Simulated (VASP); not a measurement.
A convergence study with VASP on C (diamond): one setting is varied, all else stays as given below, so the limit is that of these other settings.

```
C
1.0
    0.00000     1.78350     1.78350
    1.78350     0.00000     1.78350
    1.78350     1.78350     0.00000
C
2
Direct
  0.00000   0.00000   0.00000
  0.25000   0.25000   0.25000
```

Level of theory: PBEsol GGA, VASP's PBE PAW potentials (set 64) (plane waves; VASP). The tightest run used: 700 eV cut-off, 22×22×22 Γ-centred mesh, tetrahedra with Blöchl corrections, potentials C.

Gaps are read on the run's mesh, which can miss a band edge.

### Question
The settings run are 3×3×3 mesh; 4×4×4 mesh; 5×5×5 mesh; 6×6×6 mesh; 7×7×7 mesh; 8×8×8 mesh; 9×9×9 mesh; 10×10×10 mesh; 11×11×11 mesh; 12×12×12 mesh; 13×13×13 mesh; 14×14×14 mesh; 15×15×15 mesh; 16×16×16 mesh; 17×17×17 mesh; 18×18×18 mesh; 19×19×19 mesh; 20×20×20 mesh; 21×21×21 mesh; 22×22×22 mesh. From which on does the energy per atom stay within 0.005 eV/atom of the tightest run?

### Answer
From 6×6×6 mesh on: it is off by 0.0049 there and by no more than 0.005 in any finer run, while 5×5×5 mesh is off by 0.0177.
| setting | E (eV/atom) | pressure (GPa) | gap on the mesh (eV) | irreducible k-points | difference judged (eV/atom) |
|---|---|---|---|---|---|
| 3×3×3 mesh | -9.3331 | 0.41 | 3.987 | 4 | 0.2963 |
| 4×4×4 mesh | -9.5610 | -3.62 | 4.333 | 8 | 0.0684 |
| 5×5×5 mesh | -9.6118 | -4.45 | 4.032 | 10 | 0.0177 |
| 6×6×6 mesh | -9.6245 | -4.66 | 4.036 | 16 | 0.0049 |
| 7×7×7 mesh | -9.6280 | -4.71 | 4.122 | 20 | 0.0015 |
| 8×8×8 mesh | -9.6290 | -4.73 | 4.006 | 29 | 0.0004 |
| 9×9×9 mesh | -9.6293 | -4.73 | 4.037 | 35 | 0.0001 |
| 10×10×10 mesh | -9.6294 | -4.73 | 4.037 | 47 | 0.0000 |
| 11×11×11 mesh | -9.6294 | -4.73 | 4.005 | 56 | 0.0000 |
| 12×12×12 mesh | -9.6294 | -4.73 | 4.037 | 72 | 0.0000 |
| 13×13×13 mesh | -9.6294 | -4.73 | 4.014 | 84 | 0.0000 |
| 14×14×14 mesh | -9.6294 | -4.73 | 4.008 | 104 | 0.0000 |
| 15×15×15 mesh | -9.6294 | -4.73 | 4.037 | 120 | 0.0000 |
| 16×16×16 mesh | -9.6294 | -4.73 | 4.006 | 145 | 0.0000 |
| 17×17×17 mesh | -9.6294 | -4.73 | 4.011 | 165 | 0.0000 |
| 18×18×18 mesh | -9.6294 | -4.73 | 4.019 | 195 | 0.0000 |
| 19×19×19 mesh | -9.6294 | -4.73 | 4.005 | 220 | 0.0000 |
| 20×20×20 mesh | -9.6294 | -4.73 | 4.013 | 256 | 0.0000 |
| 21×21×21 mesh | -9.6294 | -4.73 | 4.010 | 286 | 0.0000 |
| 22×22×22 mesh | -9.6294 | -4.73 | 4.005 | 328 | 0.0000 |

The compound is C in the diamond structure. The cell was not relaxed at this level.
